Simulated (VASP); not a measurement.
# Ru4Rh3 (an interface model) in VASP: work function with PBE

Aim: the work function of Ru4Rh3 (an interface model) with PBE.

Program: VASP 6.6.1. These are calculated values, not measurements. Logs are shortened: lines on timing, memory, paths and dates and some standing lists are left out, and cuts for length are marked.

## (1) Starting point

The cell holds a interface, 7 atoms: a = 2.719 Å, b = 2.719 Å, c = 25.632 Å, α = 90.00°, β = 90.00°, γ = 120.00°.

The cell was built by a generator and needn't be a form met in nature.

## (2) Work function, PBE

File INCAR:

```
SYSTEM = Ru4Rh3
PREC = Accurate
ENCUT = 520
EDIFF = 1E-7
ISMEAR = 1
SIGMA = 0.1
LREAL = .FALSE.
LASPH = .TRUE.
NELM = 80
ALGO = Normal
ISIF = 2
LWAVE = .FALSE.
LCHARG = .TRUE.
LDIPOL = .TRUE.
IDIPOL = 3
DIPOL = 0.5 0.5 0.497
GGA = PE
LVHAR = .TRUE.
LVACPOTAV = .TRUE.
KPAR = 2
```

File KPOINTS:

```
regular mesh
0
G
  14 14 1
  0 0 0
```

File POSCAR:

```
Ru4Rh3                                  
1.0
    2.7193470000      0.0000000000      0.0000000000
   -1.3596735000      2.3550235400      0.0000000000
    0.0000000000      0.0000000000     25.6324044400
  Ru              Rh            
     4     3
Selective dynamics
Direct
     0.3333330000000032    0.6666669999999968    0.2340786999999978   F   F   F
     0.6666669999999968    0.3333330000000032    0.3153591842668664   T   T   T
     0.3333330000000032    0.6666669999999968    0.3988087656493469   T   T   T
     0.6666669999999968    0.3333330000000032    0.4816505778852173   T   T   T
     0.6666669999999968    0.3333330000000032    0.5786104194572913   T   T   T
     0.3333340000000007    0.6666659999999993    0.6636638282810834   T   T   T
     0.0000000000000000    0.0000000000000000    0.7486070932940228   T   T   T
```

Potentials or basis: VASP PAW PBE potentials, release 64 (Ru_pv, Rh_pv).

Run with:

```
cat potpaw_PBE.64/Ru_pv/POTCAR potpaw_PBE.64/Rh_pv/POTCAR > POTCAR
mpirun -np 2 vasp_std > vasp.out
```

OUTCAR:

```text
SYSTEM = Ru4Rh3
   PREC = Accurate
   ENCUT = 520
   EDIFF = 1E-7
   ISMEAR = 1
   LREAL = .FALSE.
   LASPH = .TRUE.
   NELM = 80
   ISIF = 2
   GGA = PE

 ion  position               nearest neighbor table
   1  0.333  0.667  0.234-   2 2.61   2 2.61   2 2.61
   2  0.667  0.333  0.315-   1 2.61   1 2.61   1 2.61   3 2.65   3 2.65   3 2.65
   3  0.333  0.667  0.399-   4 2.64   4 2.64   4 2.64   2 2.65   2 2.65   2 2.65
   4  0.667  0.333  0.482-   5 2.49   3 2.64   3 2.64   3 2.64
   5  0.667  0.333  0.579-   4 2.49   6 2.69   6 2.69   6 2.69
   6  0.333  0.667  0.664-   7 2.68   7 2.68   7 2.68   5 2.69   5 2.69   5 2.69
   7  0.000  0.000  0.749-   6 2.68   6 2.68   6 2.68

  LATTYP: Found a hexagonal cell.
 ALAT       =     2.7193470000
 C/A-ratio  =     9.4259410219

  Lattice vectors:

 A1 = (   2.7193470000,   0.0000000000,   0.0000000000)
 A2 = (  -1.3596735000,   2.3550235400,   0.0000000000)
 A3 = (   0.0000000000,   0.0000000000,  25.6324044400)

Analysis of symmetry for initial positions (statically):
=====================================================================
 Subroutine PRICEL returns:
 Original cell was already a primitive cell.

 Routine SETGRP: Setting up the symmetry group for a
 hexagonal supercell.

 Subroutine GETGRP returns: Found  6 space group operations
 (whereof  6 operations were pure point group operations)
 out of a pool of 24 trial point group operations.

The static configuration has the point symmetry C_3v.

Analysis of symmetry for dynamics (positions and initial velocities):
=====================================================================
 Subroutine PRICEL returns:
 Original cell was already a primitive cell.

 Routine SETGRP: Setting up the symmetry group for a
 hexagonal supercell.

 Subroutine GETGRP returns: Found  6 space group operations
 (whereof  6 operations were pure point group operations)
 out of a pool of 24 trial point group operations.

The dynamic configuration has the point symmetry C_3v.

Analysis of constrained symmetry for selective dynamics:
=====================================================================
 Subroutine PRICEL returns:
 Original cell was already a primitive cell.

 Routine SETGRP: Setting up the symmetry group for a
 hexagonal supercell.

 Subroutine GETGRP returns: Found  6 space group operations
 (whereof  6 operations were pure point group operations)
 out of a pool of 24 trial point group operations.

The constrained configuration has the point symmetry C_3v.

 Subroutine INISYM returns: Found  6 space group operations
 (whereof  6 operations are pure point group operations),
 and found     1 'primitive' translations

----------------------------------------------------------------------------------------

                                     Primitive cell

  volume of cell :     164.1532

  direct lattice vectors                    reciprocal lattice vectors
     2.719347000  0.000000000  0.000000000     0.367735342  0.212312103  0.000000000
    -1.359673500  2.355023540  0.000000000     0.000000000  0.424624206  0.000000000
     0.000000000  0.000000000 25.632404440     0.000000000  0.000000000  0.039013117

  length of vectors
     2.719347000  2.719346962 25.632404440     0.424624200  0.424624206  0.039013117

  position of ions in fractional coordinates (direct lattice)
     0.333333000  0.666667000  0.234078700
     0.666667000  0.333333000  0.315359184
     0.333333000  0.666667000  0.398808766
     0.666667000  0.333333000  0.481650578
     0.666667000  0.333333000  0.578610419
     0.333334000  0.666666000  0.663663828
     0.000000000  0.000000000  0.748607093

  ion indices of the primitive-cell ions
   primitive index   ion index
                 1           1
                 2           2
                 3           3
                 4           4
                 5           5
                 6           6
                 7           7

----------------------------------------------------------------------------------------

 KPOINTS: regular mesh

Automatic generation of k-mesh.
 Grid dimensions read from file:
 generate k-points for:   14   14    1

 Generating k-lattice:

  Cartesian coordinates                     Fractional coordinates (reciprocal lattice)
     0.026266810  0.015165150  0.000000000     0.071428571  0.000000000  0.000000000
     0.000000000  0.030330300  0.000000000     0.000000000  0.071428571  0.000000000
     0.000000000  0.000000000  0.039013117     0.000000000  0.000000000  1.000000000

  Length of vectors
     0.030330300  0.030330300  0.039013117

  Shift w.r.t. Gamma in fractional coordinates (k-lattice)
     0.000000000  0.000000000  0.000000000

 Subroutine IBZKPT returns following result:
 ===========================================

 Found     24 irreducible k-points:

 Following reciprocal coordinates:
            Coordinates               Weight
  0.000000  0.000000  0.000000      1.000000
  0.071429  0.000000  0.000000      6.000000
  0.142857  0.000000  0.000000      6.000000
  0.214286  0.000000  0.000000      6.000000
  0.285714  0.000000  0.000000      6.000000
  0.357143  0.000000  0.000000      6.000000
[... 16 lines left out ...]
  0.285714  0.285714  0.000000      6.000000
  0.357143  0.285714  0.000000      6.000000
   k-points           NKPTS =     24   k-points in BZ     NKDIM =     24   number of bands    NBANDS=     60
   number of dos      NEDOS =    301   number of ions     NIONS =      7
   total plane-waves  NPLWV =  76800
   dimension x,y,z NGX =    20 NGY =   20 NGZ =  192
   dimension x,y,z NGXF=    40 NGYF=   40 NGZF=  384
   ions per type =               4   3
   NGX,Y,Z   is equivalent  to a cutoff of  12.23, 12.23, 12.45 a.u.
   NGXF,Y,Z  is equivalent  to a cutoff of  24.45, 24.45, 24.91 a.u.
 SYSTEM =  Ru4Rh3
   PREC   = accura    normal or accurate (medium, high low for compatibility)
   ISTART =      0    job   : 0-new  1-cont  2-samecut
   ICHARG =      2    charge: 1-file 2-atom 10-const
   ISPIN  =      1    spin polarized calculation?
   LNONCOLLINEAR =      F non collinear calculations
   LSORBIT =      F    spin-orbit coupling
   LASPH  =      T    aspherical Exc in radial PAW
   ENCUT  =  520.0 eV  38.22 Ry    6.18 a.u.   5.06  5.06 47.66*2*pi/ulx,y,z
   NELM   =     80;   NELMIN=  2; NELMDL= -5     # of ELM steps
   EDIFF  = 0.1E-06   stopping-criterion for ELM
   LREAL  =      F    real-space projection
   EDIFFG = 0.1E-05   stopping-criterion for IOM
   NSW    =      0    number of steps for IOM
   IBRION =     -1    ionic relax: 0-MD 1-quasi-New 2-CG
   NFREE  =      0    steps in history (QN), initial steepest desc. (CG)
   ISIF   =      2    stress and relaxation
   ISYM   =      2    0-nonsym 1-usesym 2-fastsym
   POTIM  = 0.5000    time-step for ionic-motion
   TEBEG  =    0.0;   TEEND  =   0.0 temperature during run
   PSTRESS=    0.0 pullay stress
   NELECT =     101.0000    total number of electrons
   NUPDOWN=      -1.0000    fix difference up-down
   EMIN   =  10.00;   EMAX   =-10.00  energy-range for DOS
   EFERMI =   0.00;   METHOD = LEGACY
   ISMEAR =     1;   SIGMA  =   0.10  broadening in eV -4-tet -1-fermi 0-gaus
   EFERMI_NEDOS =   21; number of points for ismear=-14 and -15
   IALGO  =     38    algorithm
   IMIX   =      4    mixing-type and parameters
     AMIX     =   0.40;   BMIX     =  1.00
     AMIX_MAG =   1.60;   BMIX_MAG =  1.00
  volume/ion in A,a.u.               =      23.45       158.25
  Fermi-wavevector in a.u.,A,eV,Ry     =   1.392405  2.631264 26.378859  1.938791
  Thomas-Fermi vector in A             =   2.516151
   LORBIT       =      0    0 simple, 1 ext, 2 COOP (PROOUT), +10 PAW based schemes
   GGA     = PE    functional components
   LHFCALC =     F    Hartree Fock is set to
   AEXX    =    0.0000 exact exchange contribution
   IVDW    =     0    specifies the selected vdW correction
   LEPSILON=     F    determine dielectric tensor
   LRPA    =     F    only Hartree local field effects (RPA)
 non-spin polarized calculation
 Methfessel and Paxton  Order N= 1 SIGMA  =   0.10
  energy-cutoff  :      520.00
  volume of cell :      164.15
 maximum number of plane-waves:      4457
   NGX = 11   NGY = 11   NGZ = 95

 dipolmoment           0.000000      0.000000     -0.000070 electrons x Angstroem

 number of electron     101.0000014 magnetization

 dipolmoment           0.000000      0.000000      0.004665 electrons x Angstroem

 Free energy of the ion-electron system (eV)
  ---------------------------------------------------
  ext. energy  EPLUGINS =         0.00000000
  ---------------------------------------------------
  free energy    TOTEN  =       -56.29550009 eV

  energy without entropy =      -56.29023955  energy(sigma->0) =      -56.29374658

 E-fermi :   5.1342     XC(G=0):  -9.0725

 val. band max:        5.1317741078   @ k =   0.2857   0.2857   0.0000
 cond. band min:       5.1397529388   @ k =   0.1429   0.0714   0.0000
 fundamental gap:      0.0079788311
 Fermi energy:         5.1341901307

 k-point     1 :       0.0000    0.0000    0.0000
  band No.  band energies     occupation
      1     -41.7625      2.00000
      2     -41.3397      2.00000
      3     -41.2897      2.00000
      4     -41.2897      2.00000
      5     -41.1096      2.00000
      6     -41.1096      2.00000
[... 52 lines left out ...]
     59       5.8805     -0.00000
     60       6.1340     -0.00000

 k-point     2 :       0.0714    0.0000    0.0000
  band No.  band energies     occupation
      1     -41.7557      2.00000
      2     -41.3560      2.00000
      3     -41.2986      2.00000
      4     -41.2962      2.00000
      5     -41.1344      2.00000
      6     -41.1153      2.00000
[... 52 lines left out ...]
     59       5.5105     -0.00000
     60       6.1347     -0.00000

 k-point     3 :       0.1429    0.0000    0.0000
  band No.  band energies     occupation
      1     -41.7370      2.00000
      2     -41.4183      2.00000
      3     -41.3143      2.00000
      4     -41.3073      2.00000
      5     -41.2017      2.00000
      6     -41.1311      2.00000
[... 1312 lines left out ...]
     59      10.8068      0.00000
     60      11.5644      0.00000

 k-point    24 :       0.3571    0.2857    0.0000
  band No.  band energies     occupation
      1     -41.7033      2.00000
      2     -41.6424      2.00000
      3     -41.6262      2.00000
      4     -41.4546      2.00000
      5     -41.3920      2.00000
      6     -41.3147      2.00000
[... 52 lines left out ...]
     59      11.9714      0.00000
     60      12.2395      0.00000

------------------------ aborting loop because EDIFF is reached ----------------------------------------

  FORCE on cell =-STRESS in cart. coord.  units (eV):
  Direction    XX          YY          ZZ          XY          YZ          ZX
  --------------------------------------------------------------------------------------
  -------------------------------------------------------------------------------------
  Total       -3.7819701     -3.7819699     -0.4519820      0.0000000      0.0000000      0.0000000
  in kB      -36.9130086    -36.9130072     -4.4114618      0.0000000      0.0000000      0.0000000
  external PRESSURE =     -26.0791592 kB  Pullay stress =       0.0000000 kB

 VOLUME and BASIS-vectors are now :
 -----------------------------------------------------------------------------
  energy-cutoff  :      520.00
  volume of cell :      164.15
      direct lattice vectors                 reciprocal lattice vectors
     2.719347000  0.000000000  0.000000000     0.367735342  0.212312103  0.000000000
    -1.359673500  2.355023540  0.000000000     0.000000000  0.424624206  0.000000000
     0.000000000  0.000000000 25.632404440     0.000000000  0.000000000  0.039013117

 POSITION                                       TOTAL-FORCE (eV/Angst)
 -----------------------------------------------------------------------------------
     -0.00000      1.57002      6.00000        -0.000000      0.000000      0.041196
      1.35967      0.78501      8.08341         0.000000      0.000000     -0.002571
     -0.00000      1.57002     10.22243        -0.000000      0.000000      0.009438
      1.35967      0.78501     12.34586         0.000000     -0.000000     -0.016575
      1.35967      0.78501     14.83118         0.000000      0.000000     -0.016189
      0.00000      1.57001     17.01130         0.000000      0.000000     -0.013660
      0.00000      0.00000     19.18860        -0.000000      0.000000     -0.001639
 -----------------------------------------------------------------------------------
    total drift:                               -0.004217      0.002435     -0.000218

  FREE ENERGIE OF THE ION-ELECTRON SYSTEM (eV)
  ---------------------------------------------------
  free  energy   TOTEN  =       -56.2955000936 eV

  energy  without entropy=      -56.2902395464  energy(sigma->0) =      -56.29374658

 vacuum level on the upper side and lower side of the slab        10.300        10.168
```

Run time: 9.9 min. Hardware: 2 MPI ranks of Intel Xeon Platinum 8175M at 2.50GHz (Skylake/Cascade Lake), shared host; peak memory 0.36 GiB.

What came out:

```
Free energy                     : -56.2955 eV
Largest force                   : 0.041 eV/Å
Band gap on the k mesh          : none (metal or under the smearing width)
Work function of the upper face : 5.17 eV
Work function of the lower face : 5.03 eV
```

Forces on the atoms (eV/Å):
```
Ru   0.000  0.000  0.041
Ru   0.000  0.000 -0.003
Ru   0.000  0.000  0.009
Ru   0.000  0.000 -0.017
Rh   0.000  0.000 -0.016
Rh   0.000  0.000 -0.014
Rh   0.000  0.000 -0.002
```

Levels at points of the mesh, in eV from the Fermi level:
```csv
k point,band 47,band 48,band 49,band 50,band 51,band 52,band 53,band 54
"(0.00, 0.00, 0.00)",-1.59,-1.11,-1.11,-0.84,-0.84,-0.56,-0.56,-0.52
"(0.50, 0.00, 0.00)",0.39,0.58,0.80,0.99,1.36,1.37,1.41,1.61
```
